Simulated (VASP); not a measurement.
# CaCrF6 (P1) in VASP: single point with r2SCAN

Aim: the single point of CaCrF6 with r2SCAN.

Everything below comes from runs of VASP 6.6.1. Logs are shortened: lines on timing, memory, paths and dates and some standing lists are left out, and cuts for length are marked.

### Step 1. The cell of the first run

The typed cell holds 8 atoms: a = 5.540 Å, b = 5.527 Å, c = 5.796 Å, α = 118.06°, β = 118.37°, γ = 60.11°.

### Step 2. Single point, r2SCAN

Input file POSCAR:

```
CaCrF6
1.0
    2.7778200000      4.7930010000      0.0061550000
   -2.7645550000      4.7853420000      0.0202590000
   -0.0168920000     -3.1792980000      4.8459810000
Cr Ca F
1 1 6
Direct
    0.9800470000      0.0129570000      0.9914620000
    0.5209150000      0.4881350000      0.5098750000
    0.2238330000      0.6373240000      0.7594820000
    0.9437240000      0.2313510000      0.7833360000
    0.6245520000      0.9167990000      0.7488850000
    0.7676830000      0.3716540000      0.2110710000
    0.0763100000      0.7986980000      0.2333340000
    0.3859200000      0.0506770000      0.2206860000
```

Input file INCAR.step1:

```
PREC = Accurate
ENCUT = 520
ISMEAR = -5
SIGMA = 0.1
LREAL = F
LASPH = T
NELM = 100
LMAXMIX = 4
GGA = PE
ALGO = Normal
EDIFF = 1E-4
LWAVE = T
LCHARG = F
```

Input file INCAR.step2:

```
PREC = Accurate
ENCUT = 520
EDIFF = 1E-6
ISMEAR = -1
SIGMA = 0.1
LREAL = F
LASPH = T
NELM = 100
ALGO = Normal
ISIF = 2
LWAVE = F
LCHARG = F
LMAXMIX = 4
METAGGA = R2SCAN
LMIXTAU = T
LORBIT = 10
ISTART = 1
```

Input file KPOINTS:

```
Automatic mesh
0
Gamma
  4 4 4
```

Potentials or basis: VASP PAW PBE potentials, release 64 (Cr_pv, Ca_sv, F).

On the command line:

```console
$ cat potpaw_PBE.64/Cr_pv/POTCAR potpaw_PBE.64/Ca_sv/POTCAR potpaw_PBE.64/F/POTCAR > POTCAR
$ cp INCAR.step1 INCAR
$ mpirun -np 1 vasp_std > vasp.out
$ cp INCAR.step2 INCAR
$ mpirun -np 1 vasp_std > vasp.out
```

OUTCAR:

```text
PREC = Accurate
   ENCUT = 520
   EDIFF = 1E-6
   ISMEAR = -1
   LREAL = F
   LASPH = T
   NELM = 100
   ISIF = 2
   METAGGA = R2SCAN
   LORBIT = 10
   ISTART = 1

 ion  position               nearest neighbor table
   1  0.980  0.013  0.991-   6 1.91   5 1.96   4 1.96   7 1.97   8 2.06   3 2.06
   2  0.521  0.488  0.510-   3 2.30   4 2.30   5 2.32   6 2.37   8 2.45   7 2.49
   3  0.224  0.637  0.759-   1 2.06   2 2.30
   4  0.944  0.231  0.783-   1 1.96   2 2.30
   5  0.625  0.917  0.749-   1 1.96   2 2.32
   6  0.768  0.372  0.211-   1 1.91   2 2.37
   7  0.076  0.799  0.233-   1 1.97   2 2.49
   8  0.386  0.051  0.221-   1 2.06   2 2.45

  LATTYP: Found a triclinic cell.
 ALAT       =     5.5265425749
 B/A-ratio  =     1.0023955388
 C/A-ratio  =     1.0550210728
 COS(alpha) =     0.0000422008
 COS(beta)  =     0.4801986060
 COS(gamma) =     0.4983315179

  Lattice vectors:

 A1 = (   2.7645550000,  -4.7853420000,  -0.0202590000)
 A2 = (  -2.7778200000,  -4.7930010000,  -0.0061550000)
 A3 = (   2.7814470000,  -1.6060440000,  -4.8662400000)

Analysis of symmetry for initial positions (statically):
=====================================================================
 Subroutine PRICEL returns:
 Original cell was already a primitive cell.

 Routine SETGRP: Setting up the symmetry group for a
 triclinic supercell.

 Subroutine GETGRP returns: Found  1 space group operations
 (whereof  1 operations were pure point group operations)
 out of a pool of  2 trial point group operations.

The static configuration has the point symmetry C_1 .

Analysis of symmetry for dynamics (positions and initial velocities):
=====================================================================
 Subroutine PRICEL returns:
 Original cell was already a primitive cell.

 Routine SETGRP: Setting up the symmetry group for a
 triclinic supercell.

 Subroutine GETGRP returns: Found  1 space group operations
 (whereof  1 operations were pure point group operations)
 out of a pool of  2 trial point group operations.

The dynamic configuration has the point symmetry C_1 .

 Subroutine INISYM returns: Found  1 space group operations
 (whereof  1 operations are pure point group operations),
 and found     1 'primitive' translations

----------------------------------------------------------------------------------------

                                     Primitive cell

  volume of cell :     128.8604

  direct lattice vectors                    reciprocal lattice vectors
     2.777820000  4.793001000  0.006155000     0.180459570  0.103962447  0.068835582
    -2.764555000  4.785342000  0.020259000    -0.180399618  0.104464760  0.067907260
    -0.016892000 -3.179298000  4.845981000     0.000524968 -0.000568768  0.205985245

  length of vectors
     5.539781622  5.526542575  5.795839280     0.219344898  0.219244849  0.205986699

  position of ions in fractional coordinates (direct lattice)
     0.980047000  0.012957000  0.991462000
     0.520915000  0.488135000  0.509875000
     0.223833000  0.637324000  0.759482000
     0.943724000  0.231351000  0.783336000
     0.624552000  0.916799000  0.748885000
     0.767683000  0.371654000  0.211071000
     0.076310000  0.798698000  0.233334000
     0.385920000  0.050677000  0.220686000

  ion indices of the primitive-cell ions
   primitive index   ion index
                 1           1
                 2           2
                 3           3
                 4           4
                 5           5
                 6           6
                 7           7
                 8           8

----------------------------------------------------------------------------------------

 KPOINTS: Automatic mesh

Automatic generation of k-mesh.
 Grid dimensions read from file:
 generate k-points for:    4    4    4

 Generating k-lattice:

  Cartesian coordinates                     Fractional coordinates (reciprocal lattice)
     0.045114892  0.025990612  0.017208896     0.250000000 -0.000000000  0.000000000
    -0.045099904  0.026116190  0.016976815    -0.000000000  0.250000000  0.000000000
     0.000131242 -0.000142192  0.051496311     0.000000000  0.000000000  0.250000000

  Length of vectors
     0.054836224  0.054811212  0.051496675

  Shift w.r.t. Gamma in fractional coordinates (k-lattice)
     0.000000000  0.000000000  0.000000000

 Subroutine IBZKPT returns following result:
 ===========================================

 Found     36 irreducible k-points:

 Following reciprocal coordinates:
            Coordinates               Weight
  0.000000  0.000000  0.000000      1.000000
  0.250000 -0.000000  0.000000      2.000000
  0.500000 -0.000000  0.000000      1.000000
  0.000000  0.250000  0.000000      2.000000
  0.250000  0.250000  0.000000      2.000000
  0.500000  0.250000 -0.000000      2.000000
[... 16 lines left out ...]
  0.000000 -0.250000  0.250000      2.000000
  0.250000 -0.250000  0.250000      2.000000
 [... further k-points ...]
   k-points           NKPTS =     36   k-points in BZ     NKDIM =     36   number of bands    NBANDS=     38
   number of dos      NEDOS =    301   number of ions     NIONS =      8
   total plane-waves  NPLWV =  84672
   dimension x,y,z NGX =    42 NGY =   42 NGZ =   48
   dimension x,y,z NGXF=    84 NGYF=   84 NGZF=   96
   ions per type =               1   1   6
   NGX,Y,Z   is equivalent  to a cutoff of  12.60, 12.63, 13.77 a.u.
   NGXF,Y,Z  is equivalent  to a cutoff of  25.21, 25.27, 27.54 a.u.
 SYSTEM =  unknown system
   PREC   = accura    normal or accurate (medium, high low for compatibility)
   ISTART =      1    job   : 0-new  1-cont  2-samecut
   ICHARG =      0    charge: 1-file 2-atom 10-const
   ISPIN  =      1    spin polarized calculation?
   LNONCOLLINEAR =      F non collinear calculations
   LSORBIT =      F    spin-orbit coupling
   LASPH  =      T    aspherical Exc in radial PAW
   ENCUT  =  520.0 eV  38.22 Ry    6.18 a.u.  10.30 10.28 10.78*2*pi/ulx,y,z
   NELM   =    100;   NELMIN=  2; NELMDL=  0     # of ELM steps
   EDIFF  = 0.1E-05   stopping-criterion for ELM
   LREAL  =      F    real-space projection
   EDIFFG = 0.1E-04   stopping-criterion for IOM
   NSW    =      0    number of steps for IOM
   IBRION =     -1    ionic relax: 0-MD 1-quasi-New 2-CG
   NFREE  =      0    steps in history (QN), initial steepest desc. (CG)
   ISIF   =      2    stress and relaxation
   ISYM   =      2    0-nonsym 1-usesym 2-fastsym
   POTIM  = 0.5000    time-step for ionic-motion
   TEBEG  =    0.0;   TEEND  =   0.0 temperature during run
   PSTRESS=    0.0 pullay stress
   NELECT =      64.0000    total number of electrons
   NUPDOWN=      -1.0000    fix difference up-down
   EMIN   =  10.00;   EMAX   =-10.00  energy-range for DOS
   EFERMI =   0.00;   METHOD = LEGACY
   ISMEAR =    -1;   SIGMA  =   0.10  broadening in eV -4-tet -1-fermi 0-gaus
   EFERMI_NEDOS =   21; number of points for ismear=-14 and -15
   IALGO  =     38    algorithm
   IMIX   =      4    mixing-type and parameters
     AMIX     =   0.40;   BMIX     =  1.00
     AMIX_MAG =   1.60;   BMIX_MAG =  1.00
  volume/ion in A,a.u.               =      16.11       108.70
  Fermi-wavevector in a.u.,A,eV,Ry     =   1.296468  2.449969 22.869060  1.680829
  Thomas-Fermi vector in A             =   2.427922
   LORBIT       =     10    0 simple, 1 ext, 2 COOP (PROOUT), +10 PAW based schemes
   METAGGA = R2SCAN    functional components
   LHFCALC =     F    Hartree Fock is set to
   AEXX    =    0.0000 exact exchange contribution
   IVDW    =     0    specifies the selected vdW correction
   LEPSILON=     F    determine dielectric tensor
   LRPA    =     F    only Hartree local field effects (RPA)
 non-spin polarized calculation
  energy-cutoff  :      520.00
  volume of cell :      128.86
 maximum number of plane-waves:      3486
 NGX is ok and might be reduce to    42
   NGX = 21   NGY = 21   NGZ = 21

 number of electron      64.0000000 magnetization

 Free energy of the ion-electron system (eV)
  ---------------------------------------------------
  ext. energy  EPLUGINS =         0.00000000
  ---------------------------------------------------
  free energy    TOTEN  =       -63.91235088 eV

  energy without entropy =      -63.53615215  energy(sigma->0) =      -63.72425152

 E-fermi :  -1.4522     XC(G=0):  -8.9122

 val. band max:       -3.5400377360   @ k =   0.0000   0.0000   0.0000
 cond. band min:      -1.4490979997   @ k =   0.0000   0.0000   0.0000
 fundamental gap:      2.0909397363
 Fermi energy:        -1.4522313672

 k-point     1 :       0.0000    0.0000    0.0000
  band No.  band energies     occupation
      1     -47.6683      2.00000
      2     -47.6357      2.00000
      3     -47.6124      2.00000
      4     -41.6042      2.00000
      5     -25.1598      2.00000
      6     -24.9254      2.00000
[... 30 lines left out ...]
     37       0.5363      0.00000
     38       4.5838      0.00000

 k-point     2 :       0.2500   -0.0000    0.0000
  band No.  band energies     occupation
      1     -47.6683      2.00000
      2     -47.6357      2.00000
      3     -47.6124      2.00000
      4     -41.6041      2.00000
      5     -25.1639      2.00000
      6     -24.9257      2.00000
[... 30 lines left out ...]
     37       0.5750      0.00000
     38       5.2708      0.00000

 k-point     3 :       0.5000   -0.0000    0.0000
  band No.  band energies     occupation
      1     -47.6683      2.00000
      2     -47.6358      2.00000
      3     -47.6124      2.00000
      4     -41.6041      2.00000
      5     -25.1678      2.00000
      6     -24.9226      2.00000
[... 30 lines left out ...]
     37       0.6172      0.00000
     38       5.9581      0.00000

 k-point     4 :       0.0000    0.2500    0.0000
  band No.  band energies     occupation
      1     -47.6683      2.00000
      2     -47.6357      2.00000
      3     -47.6124      2.00000
      4     -41.6041      2.00000
      5     -25.1581      2.00000
      6     -24.9435      2.00000
[... 30 lines left out ...]
     37       0.5766      0.00000
     38       5.2672      0.00000
[... 703 lines left out ...]
      4     -41.6041      2.00000
      5     -25.1493      2.00000
      6     -24.9478      2.00000
[... 30 lines left out ...]
     37       0.5690      0.00000
     38       5.8971      0.00000

 k-point    23 :       0.0000   -0.2500    0.2500
  band No.  band energies     occupation
      1     -47.6683      2.00000
      2     -47.6357      2.00000
      3     -47.6124      2.00000
      4     -41.6041      2.00000
      5     -25.1553      2.00000
      6     -24.9345      2.00000
[... 30 lines left out ...]
     37       0.5667      0.00000
     38       5.4452      0.00000

 k-point    24 :       0.2500   -0.2500    0.2500
  band No.  band energies     occupation
      1     -47.6683      2.00000
      2     -47.6358      2.00000
      3     -47.6124      2.00000
      4     -41.6040      2.00000
      5     -25.1524      2.00000
      6     -24.9227      2.00000
[... 30 lines left out ...]
     37       0.5672      0.00000
     38       5.9315      0.00000

 [... further k-points ...]
[... 5 lines left out ...]
  --------------------------------------------------------------------------------------
  -------------------------------------------------------------------------------------
  Total      -12.7588273    -12.4736823    -10.3001095     -0.7620950     -0.1572088     -0.2731520
  in kB     -158.6360872   -155.0907547   -128.0657718     -9.4754609     -1.9546463     -3.3962187
  external PRESSURE =    -147.2642046 kB  Pullay stress =       0.0000000 kB

 VOLUME and BASIS-vectors are now :
 -----------------------------------------------------------------------------
  energy-cutoff  :      520.00
  volume of cell :      128.86
      direct lattice vectors                 reciprocal lattice vectors
     2.777820000  4.793001000  0.006155000     0.180459570  0.103962447  0.068835582
    -2.764555000  4.785342000  0.020259000    -0.180399618  0.104464760  0.067907260
    -0.016892000 -3.179298000  4.845981000     0.000524968 -0.000568768  0.205985245

 POSITION                                       TOTAL-FORCE (eV/Angst)
 -----------------------------------------------------------------------------------
      2.66983      1.60722      4.81090         1.668258      0.547180      0.459408
      0.08892      3.21159      2.48394        -0.331719     -0.251998     -0.398860
     -1.15298      1.70803      3.69472        -1.930622     -0.117560      0.975022
      1.96868      3.13991      3.80653         0.441377     -1.943713      0.844455
     -0.81230      4.99975      3.65150         0.986095      1.659173      1.337170
      1.10146      4.78694      1.03510         1.735846     -0.220115     -0.993374
     -2.00001      3.44596      1.14738        -0.806187      1.554522     -1.353424
      0.92819      1.39060      1.07284        -1.763048     -1.227489     -0.870396
 -----------------------------------------------------------------------------------
    total drift:                               -0.008789      0.001025      0.001369

  FREE ENERGIE OF THE ION-ELECTRON SYSTEM (eV)
  ---------------------------------------------------
  free  energy   TOTEN  =       -63.9123508806 eV

  energy  without entropy=      -63.5361521517  energy(sigma->0) =      -63.72425152

 total charge

# of ion       s       p       d       tot
------------------------------------------
    1        0.526   6.273   3.650  10.448
    2        2.009   5.855   0.149   8.012
    3        1.740   4.332   0.000   6.072
    4        1.743   4.334   0.000   6.077
    5        1.743   4.329   0.000   6.071
    6        1.744   4.330   0.000   6.073
    7        1.742   4.316   0.000   6.058
    8        1.741   4.313   0.000   6.054
--------------------------------------------------
tot         12.987  38.081   3.798  54.866
```

Run time: 15 min. Hardware: 1 thread of AMD EPYC 7R13 (Zen 3), shared host; peak memory 0.37 GiB.

What came out:

- Free energy: -63.9124 eV
- Pressure: -14.7 GPa
- Largest force: 2.348 eV/Å
- Band gap on the k mesh: zero (bands 32 and 33 overlap by 0.03 eV)
- Valence electrons inside the program's atomic spheres: Cr 10.45; Ca 8.01; F 6.07, 6.08, 6.06, 6.05 (each value once)

Forces on the atoms (eV/Å):
```
Cr   1.668  0.547  0.459
Ca  -0.332 -0.252 -0.399
F   -1.931 -0.118  0.975
F    0.441 -1.944  0.844
F    0.986  1.659  1.337
F    1.736 -0.220 -0.993
F   -0.806  1.555 -1.353
F   -1.763 -1.227 -0.870
```

Caveat: the cell stands under tension; the PAW data sets were made with another functional, which shifts forces and pressure a little; the run has no spin polarisation; semilocal functionals often make such compounds metallic where correlation or magnetic order opens a gap, which also shifts bond lengths.

The gap in the log of VASP goes by the Fermi energy; the results here count the filled bands.